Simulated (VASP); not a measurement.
These are PBE GGA with D4 dispersion, VASP's PBE PAW potentials (set 64) (plane waves; VASP) values and carry that method's errors.

The input files of a VASP run:

File KPOINTS:
```
Automatic mesh
0
Gamma
8 8 8
0 0 0
```

File POSCAR:
```
AlSb
1.0
  0.0000000000   3.0771045049   3.0771045049
  3.0771045049   0.0000000000   3.0771045049
  3.0771045049   3.0771045049   0.0000000000
Al Sb
1 1
Direct
  0.0000000000   0.0000000000   0.0000000000
  0.2500000000   0.2500000000   0.2500000000
```

INCAR:
```
ALGO = Normal
EDIFF = 1E-7
ENCUT = 520
GGA = PE
ISIF = 2
ISMEAR = -5
IVDW = 13
LASPH = .True.
LCHARG = .True.
LMAXMIX = 4
LORBIT = 11
LREAL = .False.
LWAVE = .False.
NEDOS = 601
NELM = 100
PREC = Accurate
SYSTEM = AlSb
```

POTCAR, in this order: Al Sb (PBE.64 set). Program: vasp_std.

Unless said otherwise, spin-orbit coupling is left out, though it shifts the bands of the heavy elements here.

Question: Predict the energy per atom (σ→0), dispersion energy, band gap (on the k-mesh).

Answer: 
- energy per atom (σ→0) = -4.443 eV/atom
- dispersion energy = -15.82 kcal/mol
- band gap (on the k-mesh) = 1.23 eV

### OSZICAR
```
...
DAV:   8    -0.819916447229E+01   -0.77676E-03   -0.62829E-03   472   0.467E-01    0.975E-02
DAV:   9    -0.819946737503E+01   -0.30290E-03   -0.54354E-04   584   0.156E-01    0.297E-02
DAV:  10    -0.819949160608E+01   -0.24231E-04   -0.27703E-05   648   0.314E-02    0.158E-02
DAV:  11    -0.819952002856E+01   -0.28422E-04   -0.52038E-05   536   0.485E-02    0.328E-03
DAV:  12    -0.819952044772E+01   -0.41917E-06   -0.47432E-07   640   0.528E-03    0.226E-03
DAV:  13    -0.819952061816E+01   -0.17044E-06   -0.68500E-08   560   0.192E-03    0.119E-03
DAV:  14    -0.819952064649E+01   -0.28331E-07   -0.19393E-08   272   0.663E-04
   1 F= -.88854809E+01 E0= -.88854809E+01  d E =0.000000E+00
```

The compound is AlSb in the zinc blende structure. It was relaxed first.
